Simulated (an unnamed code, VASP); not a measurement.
# Cross-check of Zr3C2O2 between VASP and the unnamed code, part 2 of 2

Aim: how closely do two programs agree when they are given the same cell, functional and k mesh? Of the first pair: The structure shown is the start of the unnamed-code relaxation below; VASP solves that cell, so the two are compared at the walk's first step.

VASP 6.6.1 and the unnamed code.

So far: The structure; the unnamed code: relaxation, LDA; VASP: single point, LDA, start cell, pair 1.

### Step 3. VASP: single point, LDA, start cell, pair 1 (continued)

Level of this step: LDA; plane waves and PAW (O, Zr_sv, C) (VASP).

Numbers of over 12 decimals in the logs are rounded to 6 here.

From OUTCAR (step 3):

```text
ion  position               nearest neighbor table
   1  0.667  0.333  0.654-   3 2.13   3 2.13   3 2.13
   2  0.667  0.333  0.346-   5 2.13   5 2.13   5 2.13
   3  0.333  0.667  0.611-   1 2.13   1 2.13   1 2.13   6 2.25   6 2.25   6 2.25   4 3.06   4 3.06
                             4 3.06
   4  0.667  0.333  0.500-   7 2.25   6 2.25   6 2.25   7 2.25   7 2.25   6 2.25   3 3.06   5 3.06
                             5 3.06   3 3.06   3 3.06   5 3.06
   5  0.000  0.000  0.389-   2 2.13   2 2.13   2 2.13   7 2.25   7 2.25   7 2.25   4 3.06   4 3.06
                             4 3.06
   6  0.000  0.000  0.555-   3 2.25   3 2.25   4 2.25   4 2.25   3 2.25   4 2.25
   7  0.333  0.667  0.445-   5 2.25   5 2.25   4 2.25   4 2.25   5 2.25   4 2.25

  LATTYP: Found a hexagonal cell.
 ALAT       =     3.3000000000
 C/A-ratio  =     6.5757575758

 Subroutine GETGRP returns: Found 12 space group operations
 (whereof  6 operations were pure point group operations)

The static configuration has the point symmetry C_3v.
 The point group associated with its full space group is D_3d.

 Found     19 irreducible k-points:

   k-points           NKPTS =     19   k-points in BZ     NKDIM =     19   number of bands    NBANDS=     35

   dimension x,y,z NGX =    28 NGY =   28 NGZ =  162
   dimension x,y,z NGXF=    56 NGYF=   56 NGZF=  324

   ENCUT  =  520.0 eV  38.22 Ry    6.18 a.u.   6.14  6.14 40.35*2*pi/ulx,y,z

   NELECT =      56.0000    total number of electrons

 k-points in reciprocal lattice and weights: Automatic mesh
   0.00000000  0.00000000  0.00000000       0.007
   0.08333333  0.00000000  0.00000000       0.042
   0.16666667  0.00000000  0.00000000       0.042
   0.25000000  0.00000000  0.00000000       0.042
   0.33333333  0.00000000  0.00000000       0.042
   0.41666667  0.00000000  0.00000000       0.042
   0.50000000  0.00000000  0.00000000       0.021
   0.08333333  0.08333333  0.00000000       0.042
   0.16666667  0.08333333  0.00000000       0.083
[...]
0.33333333  0.25000000  0.00000000       0.083
   0.33333333  0.33333333  0.00000000       0.014

 average (electrostatic) potential at core
       1 -75.9899       2 -75.9899       3 -82.8254       4 -82.0011       5 -82.8254
       6 -57.4889       7 -57.4889

 E-fermi :  -0.1682

 k-point     1 :       0.0000    0.0000    0.0000
  band No.  band energies     occupation
    ...
     24      -2.5128      2.00000
     25      -2.5128      2.00000
     26      -0.2423      1.62952
     27      -0.2162      1.44640
     28      -0.2162      1.44640
     29       0.7530      0.00000
     30       0.7530      0.00000
     31       2.0618      0.00000
     32       2.3567      0.00000
     33       2.3567      0.00000
    ...

 k-point     2 :       0.0833    0.0000    0.0000
  band No.  band energies     occupation
    ...
     24      -2.5084      2.00000
     25      -2.3723      2.00000
     26      -0.8913      2.00000
     27      -0.6491      1.99987
     28      -0.2065      1.36534
     29       0.9137      0.00000
     30       1.2171      0.00000
     31       1.8921      0.00000
     32       2.5027      0.00000
     33       2.7868      0.00000
    ...

 k-point     3 :       0.1667    0.0000    0.0000
  band No.  band energies     occupation
    ...
     24      -2.5288      2.00000
     25      -2.2943      2.00000
     26      -1.6611      2.00000
     27      -1.1609      2.00000
     28      -0.4634      1.99455
     29       0.5734      0.00000
     30       1.7972      0.00000
     31       2.3388      0.00000
     32       2.8007      0.00000
     33       3.0332      0.00000
    ...

  Total        2.6678598      2.6678601     17.6436810     -0.0000000      0.0000000     -0.0000000
  in kB       20.8860017     20.8860042    138.1279317     -0.0000000      0.0000000     -0.0000000
  external PRESSURE =      59.9666459 kB  Pullay stress =       0.0000000 kB

  energy-cutoff  :      520.00
  volume of cell :      204.65
      direct lattice vectors                 reciprocal lattice vectors
     3.300000000  0.000000000  0.000000000     0.303030303  0.174954617  0.000000000
    -1.650000000  2.857884000  0.000000000     0.000000000  0.349909234  0.000000000
     0.000000000  0.000000000 21.700000000     0.000000000  0.000000000  0.046082949

 POSITION                                       TOTAL-FORCE (eV/Angst)
 -----------------------------------------------------------------------------------
      1.65000      0.95263     14.20000        -0.000000     -0.000000     -0.533171
      1.65000      0.95263      7.50000         0.000000      0.000000      0.533171
     -0.00000      1.90526     13.25000        -0.000000     -0.000000      4.613634
      1.65000      0.95263     10.85000        -0.000000     -0.000000      0.000000
      0.00000      0.00000      8.45000        -0.000000      0.000000     -4.613634
      0.00000      0.00000     12.05000        -0.000000     -0.000000     -0.356693
     -0.00000      1.90526      9.65000        -0.000000     -0.000000      0.356693
 -----------------------------------------------------------------------------------
    total drift:                                0.000000     -0.000000      0.000001

  FREE ENERGIE OF THE ION-ELECTRON SYSTEM (eV)
  ---------------------------------------------------
  free  energy   TOTEN  =       -71.3488404644 eV

  energy  without entropy=      -71.3394643809  energy(sigma->0) =      -71.34415242

 total charge
# of ion       s       p       d       tot
------------------------------------------
    1        1.562   3.433   0.000   4.995
    2        1.562   3.433   0.000   4.995
    3        2.197   6.075   1.628   9.901
    4        2.210   6.091   1.834  10.135
    5        2.197   6.075   1.628   9.901
    6        0.890   1.583   0.000   2.474
    7        0.890   1.583   0.000   2.474
--------------------------------------------------
tot         11.508  28.275   5.091  44.875

[... 3 further parts left out ...]
```

### Step 4. Comparison

Known differences besides the potentials themselves: the two LDA forms differ slightly; the cutoff is 420 eV in the unnamed code and 520 eV in VASP; VASP's log shows a relativistic correction to its local exchange, the unnamed code's none. Total energies have different zeros and are not compared.

Forces (eV/Å; atoms numbered as in POSCAR):

```csv
atom,"unnamed code x, y, z","VASP x, y, z"
O1,"0.000, 0.000, -0.582","0.000, 0.000, -0.533"
O2,"0.000, 0.000, 0.582","0.000, 0.000, 0.533"
Zr3,"0.000, 0.000, 4.611","0.000, 0.000, 4.614"
Zr4,"0.000, 0.000, 0.000","0.000, 0.000, 0.000"
Zr5,"0.000, 0.000, -4.611","0.000, 0.000, -4.614"
C6,"0.000, 0.000, -0.353","0.000, 0.000, -0.357"
C7,"0.000, 0.000, 0.353","0.000, 0.000, 0.357"
```

The forces differ by 15 meV/Å r.m.s., which is 1.0 % of the r.m.s. force of 1.438 eV/Å (both taken over all components). Where the cell holds vacuum, a pressure given here is an average over it and none of the material.

### Step 5. The unnamed code: relaxation, LDA

This run makes the geometry at which the two programs are then compared.

The structure compared here is the end of the unnamed-code relaxation.

This is the run of step 2 again, met here at its other cell.

### Step 6. VASP: single point, LDA, cell relaxed in part, pair 2

The same cell, functional (in two slightly different forms), mesh and smearing now go to VASP, with its own data sets.

Contents of INCAR:

```
SYSTEM = Zr3C2O2
PREC = Accurate
ENCUT = 600
EDIFF = 1E-06
NELM = 120
ISMEAR = -1
SIGMA = 0.05
LREAL = .FALSE.
ALGO = Normal
GGA = CA
NBANDS = 35
LASPH = .TRUE.
LORBIT = 11
LWAVE = .FALSE.
LCHARG = .FALSE.
ISIF = 2
GGA_COMPAT = .FALSE.
KPAR = 2
```

Contents of POSCAR:

```
Zr3C2O2
1.0
    3.2642258002      0.0000000000      0.0000000000
   -1.6321129001      2.8269024667      0.0000000000
    0.0000000000      0.0000000000     21.7000000000
O Zr C
2 3 2
Direct
    0.6666666667      0.3333333333      0.6674958803
    0.6666666667      0.3333333333      0.3325041197
    0.3333333333      0.6666666667      0.6259914924
    0.6666666667      0.3333333333      0.5000000000
    0.0000000000      0.0000000000      0.3740085076
    0.0000000000      0.0000000000      0.5620210644
    0.3333333333      0.6666666667      0.4379789356
```

Contents of KPOINTS:

```
Automatic mesh
0
Gamma
12 12 1
0 0 0
```

Potentials, in the order of the species: O, Zr_sv and C (LDA family, release 64).

On the command line:

```console
$ mpirun -np 2 vasp_std
```

Output:

```text
[... set-up lines as in an earlier step ...]
 entering main loop
       N       E                     dE             d eps       ncg     rms          rms(c)
DAV:   1     0.644524047502E+03    0.64452E+03   -0.31356E+04  1402   0.162E+03
DAV:   2    -0.215113106515E+02   -0.66604E+03   -0.65478E+03  1660   0.447E+02
DAV:   3    -0.804422224959E+02   -0.58931E+02   -0.58099E+02  1880   0.119E+02
DAV:   4    -0.859453501082E+02   -0.55031E+01   -0.54976E+01  2492   0.312E+01
[...]
DAV:  21    -0.726372829777E+02   -0.15840E-04   -0.92254E-07  1184   0.214E-03    0.294E-04
DAV:  22    -0.726372848522E+02   -0.18746E-05   -0.82542E-08   997   0.969E-04    0.146E-04
DAV:  23    -0.726372854104E+02   -0.55814E-06   -0.32478E-08   821   0.553E-04
   1 F= -.72637285E+02 E0= -.72634224E+02  d E =-.612372E-02
```

Parts of OUTCAR (step 6):

```text
  Total        0.3071618      0.3071618      0.1787626      0.0000000      0.0000000      0.0000000
  in kB        2.4576897      2.4576897      1.4303312      0.0000000      0.0000000      0.0000000
  external PRESSURE =       2.1152368 kB  Pullay stress =       0.0000000 kB

 POSITION                                       TOTAL-FORCE (eV/Angst)
 -----------------------------------------------------------------------------------
      1.63211      0.94230     14.48466         0.000000     -0.000000      0.051832
      1.63211      0.94230      7.21534        -0.000000      0.000000     -0.051832
     -0.00000      1.88460     13.58402        -0.000000      0.000000     -0.009615
      1.63211      0.94230     10.85000         0.000000     -0.000000      0.000000
      0.00000      0.00000      8.11598        -0.000000     -0.000000      0.009615
      0.00000      0.00000     12.19586        -0.000000      0.000000     -0.001805
     -0.00000      1.88460      9.50414        -0.000000     -0.000000      0.001805
 -----------------------------------------------------------------------------------
    total drift:                               -0.000001      0.000000     -0.000003

  FREE ENERGIE OF THE ION-ELECTRON SYSTEM (eV)
  ---------------------------------------------------
  free  energy   TOTEN  =       -72.6372854104 eV

  energy  without entropy=      -72.6311616900  energy(sigma->0) =      -72.63422355

[... 1 part as in an earlier step ...]

[... 2 further parts left out ...]
[key lines of the parts left out:]
E-fermi :   0.6924
```

### Step 7. Comparison

What differs besides the data sets and the points named for the pairs above, as far as they apply: the cutoff is 420 eV in the unnamed code and 600 eV in VASP; the unnamed code's pressure holds a Pulay correction, VASP's none. Total energies have different zeros and are not compared.

Both answers:

```csv
quantity,unnamed code,VASP,difference
pressure (GPa),-0.03,0.21,-0.24
```

The largest component of a force difference here is 51 meV/Å. Where the cell holds vacuum, a pressure given here is an average over it and none of the material.

### Step 8. Outcome

```
r.m.s. force difference (single point, LDA, start cell, pair 1)           : 1.0 % of the r.m.s. force
r.m.s. force difference (single point, LDA, cell relaxed in part, pair 2) : 16 meV/Å
```

What this shows: The r.m.s. force difference is 16 meV/Å (single point, LDA, cell relaxed in part, pair 2), beyond the 12 meV/Å picked in this series as the mark of a large difference. What causes the difference of the single point, LDA, cell relaxed in part, pair 2 pair stays open here. How closely two codes agree says nothing of how well the functional describes the real material.

[Lines on the potential files, build, host, timing and source positions are cut from VASP's logs without a mark.]

[Logs are printed without paths, hosts, clocks, repeated set-up lines and the standing remarks that a program may print on its own settings, such as how far it seeks lower states.]

[Hosts, paths, dates, database ids (printed as entryN), source tags and the programs' standing remarks are cut or masked in the printed files.]

[VASP runs that did not converge can be left out without a line of their own.]
